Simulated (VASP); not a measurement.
# Ta2AuF12 (P1) in VASP: further runs, part 2 of 2

VASP 6.6.1. Earlier steps stand in the parts before.

### Step 3. Single point, PBE

Contents of INCAR:

```
  PREC = Accurate
  ENCUT = 520
  EDIFF = 1E-6
  ISMEAR = 1
  SIGMA = 0.15
  LREAL = Auto
  LASPH = True
  NELM = 60
  ALGO = Normal
  ISIF = 2
  LWAVE = False
  LCHARG = False
  GGA = PE
  NBANDS = 72
```

Contents of KPOINTS:

```
regular mesh
0
Gamma
  2 3 3
```

Contents of POSCAR:

```
Ta2AuF12
1.0
    8.9802540000      0.0000000000      0.0000000000
   -1.3328980000      2.8533160000      4.4720550000
   -0.1378120000     -2.5732040000      4.4720550000
F Ta Au
12 2 1
Direct
    0.1227976325      0.7201995055      0.3182774363
    0.8672768653      0.2849683008      0.6792794556
    0.2327968209      0.3045321184      0.6213053322
    0.7698966825      0.6848319903      0.3804572336
    0.4493454368      0.7732132407      0.2022376426
    0.5814643711      0.2573925690      0.6778488357
    0.3487817253      0.2456867551      0.2132259819
    0.6311625419      0.7157497750      0.8182197312
    0.0439231926      0.3020886869      0.2113895687
    0.9273620157      0.7583138048      0.7494811575
    0.2702899753      0.7911852384      0.8049328773
    0.7701150696      0.2610730270      0.1893972825
    0.2721728385      0.5292804427      0.1994919002
    0.7305469528      0.4590692768      0.7945801081
    0.0021494286      0.0046742554      0.0005958050
```

Potentials or basis: VASP PAW PBE potentials, release 64 (F, Ta_pv, Au).

On the command line:

```sh
$ cat potpaw_PBE.64/F/POTCAR potpaw_PBE.64/Ta_pv/POTCAR potpaw_PBE.64/Au/POTCAR > POTCAR
$ mpirun -np 1 vasp_std > vasp.out
```

OUTCAR:

```text
PREC = Accurate
   ENCUT = 520
   EDIFF = 1E-6
   ISMEAR = 1
   LREAL = Auto
   LASPH = True
   NELM = 60
   ISIF = 2
   GGA = PE

 ion  position               nearest neighbor table
   1  0.123  0.720  0.318-  13 2.14  15 2.17
   2  0.867  0.285  0.679-  14 1.97  15 2.25
   3  0.233  0.305  0.621-  13 1.94  15 2.54
   4  0.770  0.685  0.380-  14 1.91  15 2.56
   5  0.449  0.773  0.202-  13 1.81
   6  0.581  0.257  0.678-  14 1.79
   7  0.349  0.246  0.213-  13 1.82
   8  0.631  0.716  0.818-  14 1.89
   9  0.044  0.302  0.211-  13 2.11  15 2.29
  10  0.927  0.758  0.749-  14 2.03  15 2.25
  11  0.270  0.791  0.805-  13 1.89
  12  0.770  0.261  0.189-  14 1.90
  13  0.272  0.529  0.199-   5 1.81   7 1.82  11 1.89   3 1.94   9 2.11   1 2.14
  14  0.731  0.459  0.795-   6 1.79   8 1.89  12 1.90   4 1.91   2 1.97  10 2.03
[... 936 lines left out ...]
     69       7.4861      0.00000
     70       7.7339      0.00000
 [bands above 70 left out]

------------------------ aborting loop because EDIFF is reached ----------------------------------------

  FORCE on cell =-STRESS in cart. coord.  units (eV):
  Direction    XX          YY          ZZ          XY          YZ          ZX
  --------------------------------------------------------------------------------------
  -------------------------------------------------------------------------------------
  Total        7.3085944      3.4401150      5.9169462      1.2278119      2.5506453      1.5805419
  in kB       53.7312914     25.2910221     43.5001782      9.0266221     18.7518226     11.6198207
  external PRESSURE =      40.8408305 kB  Pullay stress =       0.0000000 kB

 VOLUME and BASIS-vectors are now :
 -----------------------------------------------------------------------------
  energy-cutoff  :      520.00
  volume of cell :      217.93
      direct lattice vectors                 reciprocal lattice vectors
     8.980254000  0.000000000  0.000000000     0.111355425  0.024523877  0.017542506
    -1.332898000  2.853316000  4.472055000     0.000000000  0.184280165  0.106034129
    -0.137812000 -2.573204000  4.472055000     0.000000000 -0.184280165  0.117576716

 POSITION                                       TOTAL-FORCE (eV/Angst)
 -----------------------------------------------------------------------------------
      0.09894      1.23596      4.64413         0.586403      0.665846     -0.496055
      7.31492     -0.93482      4.31217         1.393885     -1.198796     -0.000106
      1.59904     -0.72982      4.14040         0.198042      0.545481      0.382198
      5.94863      0.97505      4.76403        -0.008745      1.194070     -0.022053
      2.97675      1.68582      4.36227         1.062586      0.152723      1.247654
      4.78520     -1.00982      4.18245        -2.291225     -1.349966     -1.673443
      2.77529      0.15235      2.05228         0.935439     -0.081695     -1.341512
      4.60122     -0.06319      6.86000        -0.313378     -0.436313     -0.145128
     -0.03734      0.31801      2.29630         1.641654      0.426112     -0.572347
      7.21390      0.23514      6.74294         0.329302     -0.181448      0.513056
      1.26177      0.18625      7.13793        -0.145321     -0.448677     -0.423336
      6.54174      0.25757      2.01453        -0.889760      0.129549     -0.562930
      1.71121      0.99687      3.25911        -3.379471     -0.771688      0.746790
      5.83910     -0.73475      5.60639         1.391449      1.281970      2.261821
      0.01299      0.01180      0.02357        -0.510860      0.072832      0.085393
 -----------------------------------------------------------------------------------
    total drift:                               -0.009745     -0.013375      0.006434

  FREE ENERGIE OF THE ION-ELECTRON SYSTEM (eV)
  ---------------------------------------------------
  free  energy   TOTEN  =       -87.7494911070 eV

  energy  without entropy=      -87.7084432217  energy(sigma->0) =      -87.73580848
```

OSZICAR:

```text
N       E                     dE             d eps       ncg     rms          rms(c)
DAV:   1     0.104409170803E+04    0.10441E+04   -0.67574E+04  1464   0.159E+03
DAV:   2    -0.235334118255E+02   -0.10676E+04   -0.10377E+04  1632   0.428E+02
DAV:   3    -0.103202726710E+03   -0.79669E+02   -0.79135E+02  1656   0.121E+02
DAV:   4    -0.104285894718E+03   -0.10832E+01   -0.10817E+01  1624   0.155E+01
DAV:   5    -0.104301552001E+03   -0.15657E-01   -0.15655E-01  1680   0.178E+00    0.552E+01
DAV:   6    -0.881153180817E+02    0.16186E+02   -0.60682E+01  1680   0.439E+01    0.239E+01
DAV:   7    -0.878793124609E+02    0.23601E+00   -0.49103E+00  1672   0.109E+01    0.143E+01
DAV:   8    -0.877732788849E+02    0.10603E+00   -0.65190E-01  1624   0.547E+00    0.273E+00
DAV:   9    -0.877498982908E+02    0.23381E-01   -0.85283E-02  1568   0.172E+00    0.532E-01
DAV:  10    -0.877492565725E+02    0.64172E-03   -0.16622E-02  1672   0.699E-01    0.195E-01
DAV:  11    -0.877493468828E+02   -0.90310E-04   -0.11431E-03  1688   0.251E-01    0.149E-01
DAV:  12    -0.877494766391E+02   -0.12976E-03   -0.49825E-04  1608   0.144E-01    0.513E-02
DAV:  13    -0.877494921114E+02   -0.15472E-04   -0.77817E-05  1672   0.674E-02    0.176E-02
DAV:  14    -0.877494917555E+02    0.35588E-06   -0.25447E-05  1608   0.245E-02    0.714E-03
DAV:  15    -0.877494911070E+02    0.64858E-06   -0.36487E-06  1400   0.146E-02
   1 F= -.87749491E+02 E0= -.87735808E+02  d E =-.410479E-01
```

Wall time 3.6 min (1 thread of AMD EPYC 7R43 (Zen 3), shared host); peak memory 0.34 GiB.

Results:

- Free energy: -87.7495 eV
- Pressure: 4.1 GPa
- Largest force: 3.546 eV/Å
- Band gap on the k mesh: zero (an odd number of electrons rules out a gap without spin polarisation)

Forces in eV/Å, atoms in the order of the input:
```
F    0.586  0.666 -0.496
F    1.394 -1.199  0.000
F    0.198  0.545  0.382
F   -0.009  1.194 -0.022
F    1.063  0.153  1.248
F   -2.291 -1.350 -1.673
F    0.935 -0.082 -1.342
F   -0.313 -0.436 -0.145
F    1.642  0.426 -0.572
F    0.329 -0.181  0.513
F   -0.145 -0.449 -0.423
F   -0.890  0.130 -0.563
Ta  -3.379 -0.772  0.747
Ta   1.391  1.282  2.262
Au  -0.511  0.073  0.085
```

Caveat: the k points lie up to 0.46 Å⁻¹ apart, too coarse for converged energies and pressures of a metal; spin-orbit coupling is left out, which moves the levels of the heavy elements; an odd number of electrons without spin polarisation forces a metal; a magnetic or distorted state may lie lower.

### Step 4. Single point, PBE

Contents of INCAR:

```
SYSTEM = Ta2AuF12
  ALGO = Normal
  EDIFF = 1E-6
  ENCUT = 520
  GGA = PE
  ISIF = 2
  ISMEAR = 1
  LASPH = .True.
  LCHARG = .True.
  LELF = .True.
  LREAL = Auto
  LVHAR = .True.
  LWAVE = .False.
  NBANDS = 72
  NELM = 100
  PREC = Accurate
  SIGMA = 0.15
```

Contents of KPOINTS:

```
k-points
0
Gamma
  2 3 3
  0 0 0
```

Contents of POSCAR:

```
Ta2AuF12
1.0
    8.9802540000      0.0000000000      0.0000000000
   -1.3328980000      2.8533160000      4.4720550000
   -0.1378120000     -2.5732040000      4.4720550000
F Ta Au
12 2 1
Direct
    0.1381627439      0.7541523705      0.2984163032
    0.8898286685      0.2876865325      0.6822675490
    0.2642572314      0.3267995416      0.6262851141
    0.7680553849      0.7278123132      0.3663967249
    0.4553836687      0.7656849690      0.2130006688
    0.5629749483      0.2327674448      0.6771527149
    0.3351524688      0.2422443299      0.1870106771
    0.6287771535      0.6903958672      0.8257936698
    0.0665366203      0.3283916578      0.1697106687
    0.9406940006      0.7684637769      0.7168623203
    0.2706229845      0.7843572670      0.8031151590
    0.7622579992      0.2532499233      0.1700514449
    0.2667407699      0.5343021829      0.1933834113
    0.7326336872      0.4583454546      0.7804027272
    0.0002515442      0.0050498804      0.0075897226
```

On the command line:

```sh
$ cat potpaw_PBE.64/F/POTCAR potpaw_PBE.64/Ta_pv/POTCAR potpaw_PBE.64/Au/POTCAR > POTCAR
$ mpirun -np 1 vasp_std > vasp.out
```

It took 4 min on 1 thread of AMD EPYC 7R43 (Zen 3), shared host; peak memory 0.35 GiB.

The run converged. Its results:

```
Free energy            : -88.0416 eV
Pressure               : 1.8 GPa
Largest force          : 3.441 eV/Å
Band gap on the k mesh : zero (an odd number of electrons rules out a gap without spin polarisation)
```

Forces on the atoms (eV/Å):
```
F   -0.128  0.125 -0.588
F   -0.295 -0.355  0.134
F   -0.867  0.826 -0.343
F    0.021 -0.343 -0.576
F    0.000  0.048  0.006
F    1.429  0.108  1.683
F    0.428  0.409 -0.126
F   -0.348 -0.233  0.415
F   -1.389 -0.632 -0.576
F   -0.585 -1.056  0.504
F   -0.056  0.778 -0.417
F   -0.127 -0.364  0.285
Ta   1.996 -1.398  2.429
Ta  -0.635  1.954 -1.896
Au   0.557  0.132 -0.933
```

Stress tensor (GPa, compression positive):
```
 2.44  0.13 -1.31
 0.13  2.11  0.07
-1.31  0.07  0.89
```

Levels at points of the mesh, in eV from the Fermi level:
```csv
k point,band 54,band 55,band 56,band 57,band 58,band 59,band 60,band 61,band 62,band 63
"(0.00, 0.00, 0.00)",-1.60,-1.54,-1.42,-1.40,-0.55,0.01,3.33,3.75,4.02,4.16
"(0.50, 0.00, 0.00)",-1.60,-1.55,-1.41,-1.39,-0.55,0.01,3.36,3.81,4.03,4.17
```

Caveat: the k points lie up to 0.46 Å⁻¹ apart, too coarse for converged energies and pressures of a metal; spin-orbit coupling is left out, which moves the levels of the heavy elements; an odd number of electrons without spin polarisation forces a metal; a magnetic or distorted state may lie lower.

### Step 5. The runs side by side

```csv
cell,gap on the mesh (eV),pressure (GPa),largest force (eV/Å)
"as given, atomic positions A",none,1.6,2.24
"as given, atomic positions B",none,4.1,3.55
"as given, atomic positions C",none,1.8,3.44
```

Alike in all rows: task single point; level PBE; potentials or basis VASP PAW PBE potentials, release 64 (F, Ta_pv, Au); no spin polarisation; k mesh 2 × 3 × 3; cutoff (eV) 520; smearing methfessel-paxton 0.15 eV.

Caveats: all runs use coarse meshes; spin-orbit coupling is left out, which moves the levels of the heavy elements; an odd number of electrons without spin polarisation forces a metal; a magnetic or distorted state may lie lower.

Absolute energies hang on the potentials; compare differences alone.
